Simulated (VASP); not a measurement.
A convergence study with VASP on TiN (rock salt): one setting is varied, all else stays as given below, so the limit is that of these other settings.

```yaml
crystal:
  lattice:
    - [0.00000, 2.12000, 2.12000]
    - [2.12000, 0.00000, 2.12000]
    - [2.12000, 2.12000, 0.00000]
  atoms:
    - { symbol: Ti, position: [0.00000, 0.00000, 0.00000] }
    - { symbol: N, position: [0.50000, 0.50000, 0.50000] }
```

Method: PBE GGA, VASP's PBE PAW potentials (set 64) (plane waves; VASP). The tightest run used: 700 eV cut-off, 21×21×21 Monkhorst-Pack mesh, first-order Methfessel-Paxton smearing of 0.10 eV, potentials Ti_sv N.

| setting | E (eV/atom) | pressure (GPa) | irreducible k-points |
|---|---|---|---|
| 1×1×1 mesh | 0.1565 | 149.72 | 1 |
| 2×2×2 mesh | -9.7124 | 5.16 | 2 |
| 3×3×3 mesh | -9.7432 | 4.01 | 4 |
| 4×4×4 mesh | -9.7991 | 2.35 | 10 |
| 5×5×5 mesh | -9.8152 | 1.91 | 10 |
| 6×6×6 mesh | -9.8312 | 1.41 | 28 |

Task: These are the cheaper rows. Estimate the results at 21×21×21 mesh, and how far the last row shown lies from them.

Result: 
```csv
quantity,tightest run,last row shown is off by
E (eV/atom),-9.8202,-0.0110
pressure (GPa),1.71,-0.29
```

VASP warned of too few bands at 3×3×3 mesh.

Left out are rungs that failed or repeat a setting and relaxations that didn't move; long series are thinned to 24 rows.

The compound is TiN in the rock salt structure. The cell was not relaxed at this level. The electron count is odd and the run is not spin-polarised, which forces a metal.
